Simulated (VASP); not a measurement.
Consider the following.

```
RuCl3
1.0
    6.12500     0.00000     0.00000
   -3.06250     5.30441     0.00000
    0.00000     0.00000     5.65300
Cl Ru
6 2
Direct
  0.31000   0.00000   0.25000
  0.31000   0.31000   0.75000
  0.00000   0.31000   0.25000
  0.69000   0.00000   0.75000
  0.69000   0.69000   0.25000
  0.00000   0.69000   0.75000
  0.00000   0.00000   0.00000
  0.00000   0.00000   0.50000
```

Computed with LDA (Ceperley-Alder, Perdew-Zunger), VASP's LDA PAW potentials (set 64) (plane waves; VASP 6.6.1). Run with 300 eV cut-off, 3×3×3 Γ-centred mesh, Fermi-Dirac smearing of 0.10 eV, potentials Cl Ru_pv.

At this cut-off the stress carries a Pulay error, which pulls relaxed volumes low. Energy and stress use the plane-wave basis of the starting cell.

Problem. The ions, cell shape and volume are relaxed. What does this cell relax into?

Solution. 
```
RuCl3
1.0
    5.79819     0.00000     0.00000
   -2.89910     5.02138     0.00000
    0.00000     0.00000     5.58639
Cl Ru
6 2
Cartesian
  1.84835   0.00000   1.39660
  0.92417   1.60072   4.18980
 -0.92417   1.60072   1.39660
  3.94985   0.00000   4.18980
  1.97492   3.42067   1.39660
  3.82327   3.42067   4.18980
  0.00000   0.00000   0.00000
  0.00000   0.00000   2.79320
```
Space group P6_3/mcm (193), at a tolerance of 0.03 Å.

Problem. How do energy and volume change from the first to the last step?

Solution. The energy (σ→0) changes by -35.5 meV/atom and the volume by -11.4 %, in 18 ionic steps.

| step | E(σ→0) (eV) | max force (eV/Å) | pressure (GPa) | volume (Å³) |
|---|---|---|---|---|
| 1 | -39.2461 | 0.806 | -5.48 | 183.66 |
| 2 | -39.0938 | 1.665 | 8.78 | 163.57 |
| 3 | -39.4633 | 0.112 | -0.34 | 174.58 |
| 4 | -39.4635 | 0.133 | -0.23 | 174.40 |
| 5 | -39.4743 | 0.134 | -0.26 | 173.41 |
| 6 | -39.4972 | 0.135 | -0.29 | 170.45 |
| 7 | -39.4946 | 0.133 | -0.15 | 164.49 |
| 8 | -39.5042 | 0.142 | -0.23 | 168.05 |
| 9 | -39.5167 | 0.079 | -0.25 | 166.35 |
| 10 | -39.5271 | 0.007 | -0.27 | 164.01 |
| 11 | -39.5288 | 0.039 | -0.29 | 163.15 |
| 12 | -39.5289 | 0.100 | 0.67 | 161.72 |
| 13 | -39.5300 | 0.007 | 0.02 | 162.67 |
| 14 | -39.5300 | 0.007 | 0.01 | 162.66 |
| 15 | -39.5300 | 0.054 | 0.35 | 162.19 |
| 16 | -39.5300 | 0.010 | 0.04 | 162.64 |
| 17 | -39.5300 | 0.009 | 0.06 | 162.65 |
| 18 | -39.5302 | 0.001 | 0.03 | 162.65 |

The structure comes from a measured RuCl3 entry of the Crystallography Open Database, whose conditions weren't checked. This run relaxes it. It has no spin polarisation, so magnetic states of the open-shell Ru(III) ions weren't tried. Symmetry was kept, so distortions that lower it aren't found. The k-mesh is coarse (spacing up to 0.42 per Å, 2π included), so the numbers may not be converged in it. The run is one of a series of settings (EDIFFG = -0.01, IBRION = 2, ISIF = 3, NSW = 50 against the base run), some of them coarse on purpose.
